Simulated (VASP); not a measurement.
# Ge2H in VASP: single point with PBEsol

Aim: the single point of Ge2H with PBEsol.

Program: VASP 6.6.1. These are calculated values, not measurements. Logs are shortened: lines on timing, memory, paths and dates and some standing lists are left out, and cuts for length are marked.

### Step 1. The cell of the first run

The cell holds a slab with vacuum, 12 atoms: a = 4.001 Å, b = 4.001 Å, c = 46.600 Å, α = 90.00°, β = 90.00°, γ = 90.00°.

### Step 2. Single point, PBEsol

INCAR reads:

```
PREC = Accurate ; ENCUT = 520
EDIFF = 1E-7 ; ISMEAR = 0
SIGMA = 0.01 ; LREAL = False
LASPH = True ; NELM = 100
ALGO = Normal ; ISIF = 2
LWAVE = False ; LCHARG = True
LDIPOL = True ; IDIPOL = 3
DIPOL = 0.5 0.5 0.500 ; GGA = PS
LELF = True ; LVHAR = True
LVACPOTAV = True ; NBANDS = 70
LUSENCCL = False
```

KPOINTS reads:

```
Automatic mesh
0
Gamma
  4 4 1
```

POSCAR reads:

```
Ge2H
1.0
    4.0008101680      0.0000000000      0.0000000000
    0.0000000000      4.0008101680      0.0000000000
    0.0000000000      0.0000000000     46.6000000000
Ge H
8 4
Direct
    0.0000000000      0.0000000000      0.3945543886
    1.0000000000      0.5000000000      0.4242338144
    0.5000000000      0.5000000000      0.4545302410
    0.5000000000      1.0000000000      0.4848297431
    0.0000000000      0.0000000000      0.5151702569
    1.0000000000      0.5000000000      0.5454697590
    0.5000000000      0.5000000000      0.5757661856
    0.5000000000      1.0000000000      0.6054456114
    0.3047525499      1.0000000000      0.3744762731
    0.6952474501      1.0000000000      0.3744762731
    0.1952474501      1.0000000000      0.6255237269
    0.8047525499      0.0000000000      0.6255237269
```

Potentials or basis: VASP PAW PBE potentials, release 64 (Ge_d, H).

Command:

```
$ cat potpaw_PBE.64/Ge_d/POTCAR potpaw_PBE.64/H/POTCAR > POTCAR
$ mpirun -np 1 vasp_std > vasp.out
```

OUTCAR:

```text
PREC = Accurate
   ENCUT = 520
   EDIFF = 1E-7
   ISMEAR = 0
   LREAL = False
   LASPH = True
   NELM = 100
   ISIF = 2
   GGA = PS

 ion  position               nearest neighbor table
   1  0.000  0.000  0.395-   9 1.54  10 1.54   2 2.43   2 2.43
   2  0.000  0.500  0.424-   1 2.43   1 2.43   3 2.45   3 2.45
   3  0.500  0.500  0.455-   2 2.45   2 2.45   4 2.45   4 2.45
   4  0.500  0.000  0.485-   3 2.45   3 2.45   5 2.45   5 2.45
   5  0.000  0.000  0.515-   6 2.45   6 2.45   4 2.45   4 2.45
   6  0.000  0.500  0.545-   7 2.45   7 2.45   5 2.45   5 2.45
   7  0.500  0.500  0.576-   8 2.43   8 2.43   6 2.45   6 2.45
   8  0.500  0.000  0.605-  11 1.54  12 1.54   7 2.43   7 2.43
   9  0.305  0.000  0.374-   1 1.54
  10  0.695  0.000  0.374-   1 1.54
  11  0.195  0.000  0.626-   8 1.54
  12  0.805  0.000  0.626-   8 1.54

  LATTYP: Found a simple tetragonal cell.
 ALAT       =     4.0008101680
 C/A-ratio  =    11.6476408635

  Lattice vectors:

 A1 = (   4.0008101680,   0.0000000000,   0.0000000000)
 A2 = (   0.0000000000,   4.0008101680,   0.0000000000)
 A3 = (   0.0000000000,   0.0000000000,  46.6000000000)

Analysis of symmetry for initial positions (statically):
=====================================================================
 Subroutine PRICEL returns:
 Original cell was already a primitive cell.

 Routine SETGRP: Setting up the symmetry group for a
 simple tetragonal supercell.

 Subroutine GETGRP returns: Found  8 space group operations
 (whereof  4 operations were pure point group operations)
 out of a pool of 16 trial point group operations.

The static configuration has the point symmetry C_2v.
 The point group associated with its full space group is D_2h.

Analysis of symmetry for dynamics (positions and initial velocities):
=====================================================================
 Subroutine PRICEL returns:
 Original cell was already a primitive cell.

 Routine SETGRP: Setting up the symmetry group for a
 simple tetragonal supercell.

 Subroutine GETGRP returns: Found  8 space group operations
 (whereof  4 operations were pure point group operations)
 out of a pool of 16 trial point group operations.

The dynamic configuration has the point symmetry C_2v.
 The point group associated with its full space group is D_2h.

 Subroutine INISYM returns: Found  8 space group operations
 (whereof  4 operations are pure point group operations),
 and found     1 'primitive' translations

[... 116 lines left out ...]
   IMIX   =      4    mixing-type and parameters
     AMIX     =   0.40;   BMIX     =  1.00
     AMIX_MAG =   1.60;   BMIX_MAG =  1.00
  volume/ion in A,a.u.               =      62.16       419.47
  Fermi-wavevector in a.u.,A,eV,Ry     =   0.880373  1.663664 10.545294  0.775057
  Thomas-Fermi vector in A             =   2.000725
   LORBIT       =      0    0 simple, 1 ext, 2 COOP (PROOUT), +10 PAW based schemes
   GGA     = PS    functional components
   LHFCALC =     F    Hartree Fock is set to
   AEXX    =    0.0000 exact exchange contribution
   IVDW    =     0    specifies the selected vdW correction
   LEPSILON=     F    determine dielectric tensor
   LRPA    =     F    only Hartree local field effects (RPA)
 non-spin polarized calculation
 Gauss-broadening in eV      SIGMA  =   0.01
  energy-cutoff  :      520.00
  volume of cell :      745.90
 maximum number of plane-waves:     20269
 NGX is ok and might be reduce to    30
   NGX = 15   NGY = 15   NGZ =173

 dipolmoment           0.000000      0.000000      0.000000 electrons x Angstroem

 number of electron     115.9999881 magnetization

 dipolmoment           0.000000      0.000000     -0.000000 electrons x Angstroem

 Free energy of the ion-electron system (eV)
  ---------------------------------------------------
  ext. energy  EPLUGINS =         0.00000000
  ---------------------------------------------------
  free energy    TOTEN  =       -51.06834790 eV

  energy without entropy =      -51.06834790  energy(sigma->0) =      -51.06834790

 E-fermi :  -2.1956     XC(G=0):  -2.9396

 val. band max:       -2.2682462445   @ k =   0.0000   0.0000   0.0000
 cond. band min:      -1.2574245365   @ k =   0.0000   0.0000   0.0000
 fundamental gap:      1.0108217081
 Fermi energy:        -2.1955884499

 k-point     1 :       0.0000    0.0000    0.0000
  band No.  band energies     occupation
      1     -26.6038      2.00000
      2     -26.6006      2.00000
      3     -26.5878      2.00000
      4     -26.5856      2.00000
      5     -26.5748      2.00000
      6     -26.5690      2.00000
[... 646 lines left out ...]
     69       3.1426      0.00000
     70       3.1426      0.00000

------------------------ aborting loop because EDIFF is reached ----------------------------------------

 vacuum level on the upper side and lower side of the slab       (xc-potential included)        -0.079        -0.079

  FORCE on cell =-STRESS in cart. coord.  units (eV):
  Direction    XX          YY          ZZ          XY          YZ          ZX
  --------------------------------------------------------------------------------------
  -------------------------------------------------------------------------------------
  Total        5.0827362      1.0384233     -1.0442375      0.0000000      0.0000000      0.0000000
  in kB       10.9175790      2.2305050     -2.2429936      0.0000000      0.0000000      0.0000000
  external PRESSURE =       3.6350301 kB  Pullay stress =       0.0000000 kB

 VOLUME and BASIS-vectors are now :
 -----------------------------------------------------------------------------
  energy-cutoff  :      520.00
  volume of cell :      745.90
      direct lattice vectors                 reciprocal lattice vectors
     4.000810168  0.000000000  0.000000000     0.249949375  0.000000000  0.000000000
     0.000000000  4.000810168  0.000000000     0.000000000  0.249949375  0.000000000
     0.000000000  0.000000000 46.600000000     0.000000000  0.000000000  0.021459227

 POSITION                                       TOTAL-FORCE (eV/Angst)
 -----------------------------------------------------------------------------------
      0.00000      0.00000     18.38623         0.000000      0.000000     -0.005436
      0.00000      2.00041     19.76930         0.000000      0.000000      0.016132
      2.00041      2.00041     21.18111         0.000000      0.000000      0.003537
      2.00041      0.00000     22.59307         0.000000      0.000000     -0.002124
      0.00000      0.00000     24.00693         0.000000      0.000000      0.002124
      0.00000      2.00041     25.41889         0.000000      0.000000     -0.003537
      2.00041      2.00041     26.83070         0.000000      0.000000     -0.016132
      2.00041      0.00000     28.21377         0.000000      0.000000      0.005436
      1.21926      0.00000     17.45059        -0.049424      0.000000      0.037969
      2.78155      0.00000     17.45059         0.049424      0.000000      0.037969
      0.78115      0.00000     29.14941         0.049424      0.000000     -0.037969
      3.21966      0.00000     29.14941        -0.049424      0.000000     -0.037969
 -----------------------------------------------------------------------------------
    total drift:                                0.000000     -0.000000      0.000000

  FREE ENERGIE OF THE ION-ELECTRON SYSTEM (eV)
  ---------------------------------------------------
  free  energy   TOTEN  =       -51.0683479007 eV

  energy  without entropy=      -51.0683479007  energy(sigma->0) =      -51.06834790

 vacuum level on the upper side and lower side of the slab         2.258         2.258
```

OSZICAR:

```text
N       E                     dE             d eps       ncg     rms          rms(c)
DAV:   1     0.111136138339E+04    0.11114E+04   -0.58856E+04  1572   0.242E+03
DAV:   2     0.128076367168E+03   -0.98329E+03   -0.95323E+03  1604   0.589E+02
DAV:   3    -0.407976233861E+02   -0.16887E+03   -0.16689E+03  1750   0.206E+02
DAV:   4    -0.521550291851E+02   -0.11357E+02   -0.11306E+02  1496   0.609E+01
[... 20 lines left out ...]
DAV:  25    -0.510683467036E+02   -0.13036E-05   -0.44098E-08   946   0.285E-03    0.126E-04
DAV:  26    -0.510683474455E+02   -0.74186E-06   -0.21210E-08   916   0.287E-03    0.810E-05
DAV:  27    -0.510683477299E+02   -0.28443E-06   -0.12202E-08   896   0.188E-03    0.477E-05
DAV:  28    -0.510683478596E+02   -0.12972E-06   -0.96612E-09   854   0.105E-03    0.529E-05
DAV:  29    -0.510683479007E+02   -0.41066E-07   -0.51597E-09   830   0.119E-03
   1 F= -.51068348E+02 E0= -.51068348E+02  d E =-.417086E-26
```

It took 2.9 min on 1 × NVIDIA H100 80GB with 1 thread of AMD EPYC 7R13 (Zen 3), shared host; peak memory 1.7 GiB.

What came out:

| Quantity | Value |
| --- | --- |
| Free energy | -51.0683 eV |
| Largest force | 0.062 eV/Å |
| Band gap on the k mesh | 1.01 eV |
| Ionisation potential of the upper face | 4.53 eV |

Forces on the atoms (eV/Å):
```
Ge   0.000  0.000 -0.005
Ge   0.000  0.000  0.016
Ge   0.000  0.000  0.004
Ge   0.000  0.000 -0.002
Ge   0.000  0.000  0.002
Ge   0.000  0.000 -0.004
Ge   0.000  0.000 -0.016
Ge   0.000  0.000  0.005
H   -0.049  0.000  0.038
H    0.049  0.000  0.038
H    0.049  0.000 -0.038
H   -0.049  0.000 -0.038
```

Levels at points of the mesh, in eV from the valence-band top:
| k point | band 55 | band 56 | band 57 | band 58 | band 59 | band 60 | band 61 | band 62 |
| --- | --- | --- | --- | --- | --- | --- | --- | --- |
| (0.00, 0.00, 0.00) | -0.99 | -0.94 | -0.01 | 0.00 | 1.01 | 1.16 | 1.18 | 1.76 |
| (0.50, 0.00, 0.00) | -1.02 | -1.02 | -0.93 | -0.93 | 1.22 | 1.22 | 2.25 | 2.25 |
| (0.00, 0.50, 0.00) | -1.64 | -1.02 | -1.00 | -0.97 | 1.07 | 1.22 | 2.04 | 3.24 |
| (0.50, 0.50, 0.00) | -2.79 | -2.79 | -2.77 | -2.77 | 1.67 | 1.67 | 1.81 | 1.81 |

Caveat: the PAW data sets were made with another functional, which shifts forces and pressure a little.
